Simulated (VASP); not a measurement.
```
CELL_PARAMETERS angstrom
      1.97966    -3.42887     0.00000
      1.97966     3.42887     0.00000
      0.00000     0.00000     5.41246
ATOMIC_POSITIONS crystal
  Mn 0.00000 0.00000 0.50000
  Mn 0.00000 0.00000 0.00000
  Sb 0.33333 0.66667 0.25000
  Sb 0.66667 0.33333 0.75000
```
Starting moments (μB, in the order of the record's atoms Mn Mn Sb Sb): 2.9 2.9 -0.1 -0.1.

Computed with vdW-DF-cx, VASP's PBE PAW potentials (set 64) (plane waves; VASP). Run with 520 eV cut-off, 9×9×6 Γ-centred mesh, first-order Methfessel-Paxton smearing of 0.10 eV, potentials Mn_pv Sb.

Unless said otherwise, spin-orbit coupling is left out, though it shifts the bands of the heavy elements here.

Problem. Estimate the cell moment, energy per atom (σ→0), pressure, band gap (on the k-mesh) with the smallest direct gap where there is one.

Solution. 
```yaml
band gap (on the k-mesh): none (metal, semimetal or under 0.01 eV)
cell_moment: 5.42 μB
energy per atom (σ→0): -4.205 eV/atom
pressure: 2.47 GPa
```

Problem. Give the moment on each site (PAW-sphere projection).

Solution. 
| site | moment (μB) |
|---|---|
| Mn1 | 2.73 |
| Mn2 | 2.73 |
| Sb3 | -0.10 |
| Sb4 | -0.10 |

Total energies compare only between runs with the same potentials, cut-off and functional.

The compound is MnSb in the NiAs type structure. This cell is one point of a volume scan, at 0.97 of the reference volume.
